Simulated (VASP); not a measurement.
OSZICAR of a VASP run on Hf:

File OSZICAR:
```
       N       E                     dE             d eps       ncg     rms          rms(c)
DAV:   1    -0.756085711996E+02   -0.75609E+02   -0.14129E-03  2536   0.118E-01    0.331E-01
DAV:   2    -0.756107060970E+02   -0.21349E-02   -0.16937E-02  2600   0.441E-01    0.103E+00
DAV:   3    -0.756082195802E+02    0.24865E-02   -0.72043E-03  2680   0.301E-01    0.153E-01
DAV:   4    -0.756082411913E+02   -0.21611E-04   -0.26439E-04  2464   0.364E-02    0.101E-01
DAV:   5    -0.756082307799E+02    0.10411E-04   -0.45970E-05  2224   0.174E-02    0.593E-02
DAV:   6    -0.756082303091E+02    0.47080E-06   -0.43113E-06  1912   0.798E-03
   1 F= -.75608230E+02 E0= -.75604140E+02  d E =-.122696E-01
```

### Question
Which electronic solver shows in the log?

### Answer
It is blocked Davidson (ALGO = Normal, or the opening steps of other solvers). The INCAR had ALGO = Normal.

### Question
Can the final energy be trusted as converged?

### Answer
Self-consistency was reached. It stopped with EDIFF = 1E-6, NELM = 100 (PBE GGA, plane waves, VASP's PBE PAW potentials (set 64)).

The cell is a thin slab with vacuum, built from Hf (hcp): (100) face.
